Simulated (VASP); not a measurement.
Calculation: RPBE GGA, VASP's PBE PAW potentials (set 64) (plane waves; VASP 6.6.1).

VASP ran on this input.

File POSCAR:
```
HgS
1.0
  0.0000000000   3.0422167235   3.0422167235
  3.0422167235   0.0000000000   3.0422167235
  3.0422167235   3.0422167235   0.0000000000
Hg S
1 1
Cartesian
  0.0000000000   0.0000000000   0.0000000000
  1.5211083618   1.5211083618   1.5211083618
```

INCAR:
```
# general
SYSTEM  = HgS
PREC    = Accurate
ENCUT   = 520   # plane-wave cut-off (eV)
LREAL   = F   # projection in real space or not
LASPH   = T   # aspherical one-centre terms

# electronic loop
EDIFF   = 1E-6   # SCF stop (eV)
NELM    = 100
ALGO    = Normal
LMAXMIX = 6

# smearing
ISMEAR  = 1   # Methfessel-Paxton
SIGMA   = 0.1

# functional
GGA     = RP   # RPBE

# ions
IBRION  = 2   # conjugate gradients
NSW     = 60
ISIF    = 3
EDIFFG  = -0.01   # ionic stop

# output
LWAVE   = F
LCHARG  = F
```

**KPOINTS**
```
Automatic mesh
0
Gamma
9 9 9
0 0 0
```

POTCAR, in this order: Hg S (PBE.64 set). Program: vasp_std.

Output of the run:

OSZICAR:
```
       N       E                     dE             d eps       ncg     rms          rms(c)
DAV:   1     0.114461109308E+03    0.11446E+03   -0.87637E+03   918   0.124E+03
DAV:   2     0.113893344240E+01   -0.11332E+03   -0.10683E+03  1043   0.282E+02
DAV:   3    -0.427333119494E+01   -0.54123E+01   -0.53820E+01  1085   0.625E+01
DAV:   4    -0.431960194975E+01   -0.46271E-01   -0.46260E-01  1040   0.607E+00
DAV:   5    -0.432034351038E+01   -0.74156E-03   -0.74156E-03  1065   0.748E-01    0.880E+00
DAV:   6    -0.387209816329E+01    0.44825E+00   -0.93827E-01  1335   0.144E+01    0.691E+00
DAV:   7    -0.387030292245E+01    0.17952E-02   -0.17549E-01   940   0.341E+00    0.341E+00
DAV:   8    -0.387102022640E+01   -0.71730E-03   -0.18332E-02  1015   0.195E+00    0.286E-01
DAV:   9    -0.387084959819E+01    0.17063E-03   -0.26449E-03  1055   0.826E-01    0.838E-02
DAV:  10    -0.387104290012E+01   -0.19330E-03   -0.36628E-04   950   0.196E-01    0.872E-02
DAV:  11    -0.387111803707E+01   -0.75137E-04   -0.84999E-05   965   0.986E-02    0.471E-02
DAV:  12    -0.387113367392E+01   -0.15637E-04   -0.54116E-05   965   0.696E-02    0.113E-02
DAV:  13    -0.387113472181E+01   -0.10479E-05   -0.30077E-06  1090   0.154E-02    0.425E-03
DAV:  14    -0.387113520525E+01   -0.48344E-06   -0.91437E-07   802   0.708E-03
   1 F= -.38711352E+01 E0= -.38712242E+01  d E =-.387114E+01
```

OUTCAR:
```
------------------------ aborting loop because EDIFF is reached ----------------------------------------
  FORCE on cell =-STRESS in cart. coord.  units (eV):
  Direction    XX          YY          ZZ          XY          YZ          ZX
  --------------------------------------------------------------------------------------
  Total        0.0046039      0.0046039      0.0046039      0.0000000      0.0000000      0.0000000
  in kB        0.1309881      0.1309881      0.1309881      0.0000000      0.0000000      0.0000000
  external PRESSURE =       0.1309881 kB  Pullay stress =       0.0000000 kB
  volume of cell :       56.31
      direct lattice vectors                 reciprocal lattice vectors
     0.000000000  3.042216724  3.042216724    -0.164353840  0.164353840  0.164353840
     3.042216724  0.000000000  3.042216724     0.164353840 -0.164353840  0.164353840
     3.042216724  3.042216724  0.000000000     0.164353840  0.164353840 -0.164353840
  FREE ENERGIE OF THE ION-ELECTRON SYSTEM (eV)
  ---------------------------------------------------
  free  energy   TOTEN  =        -3.8711352053 eV

  energy  without entropy=       -3.8714021921  energy(sigma->0) =       -3.87122420

 reached required accuracy - stopping structural energy minimisation
```
(Selected blocks of OUTCAR.)

The compound is HgS in the zinc blende structure, metacinnabar; cinnabar is the stable form. It was relaxed first, which changed the volume by +13 %. The start is the result of an earlier pass.
